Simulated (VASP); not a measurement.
A convergence study with VASP on Pd (fcc): one setting is varied, all else stays as given below, so the limit is that of these other settings. Each run relaxes cell and ions; the cell shown is the tightest run's result. The basis is that of the starting cell, so low cut-offs carry a Pulay error.

```yaml
crystal:
  lattice:
    - [0.00000, 1.97080, 1.97080]
    - [1.97080, 0.00000, 1.97080]
    - [1.97080, 1.97080, 0.00000]
  atoms:
    - { symbol: Pd, position: [0.00000, 0.00000, 0.00000] }
```

Computed with PBE GGA, VASP's PBE PAW potentials (set 64) (plane waves; VASP). The tightest run used: 700 eV cut-off, 14×14×14 Γ-centred mesh, first-order Methfessel-Paxton smearing of 0.10 eV, potentials Pd.

The reference is ENCUT = 700, which took about 30 core-seconds. The timings are rough (shared machines, no repeats); factors under 2 mean little.

Question: Of the settings ENCUT = 200; ENCUT = 250; ENCUT = 300; ENCUT = 350; ENCUT = 400; ENCUT = 450; ENCUT = 500; ENCUT = 550; ENCUT = 600; ENCUT = 650; ENCUT = 700, which is the lowest that keeps the difference from the reference in relaxed volume (Å³/atom) within 0.1 from there on, and what does it cost?

Answer: ENCUT = 300; its cost over the reference is about 1/2.
```csv
setting,absolute difference (sign dropped) in relaxed volume (Å³/atom),cost over the reference
ENCUT = 200,2.064,about 1/2
ENCUT = 250,0.379,about 1/4
ENCUT = 300,0.003,about 1/2
ENCUT = 350,0.077,about 1/2
ENCUT = 400,0.052,within a factor of 2
ENCUT = 450,0.003,within a factor of 2
ENCUT = 500,0.003,within a factor of 2
ENCUT = 550,0.008,within a factor of 2
ENCUT = 600,0.010,within a factor of 2
ENCUT = 650,0.004,within a factor of 2
ENCUT = 700,0.000,reference
```

Left out are rungs that failed or repeat a setting and relaxations that didn't move; long series are thinned to 24 rows.

The compound is Pd in the fcc structure.
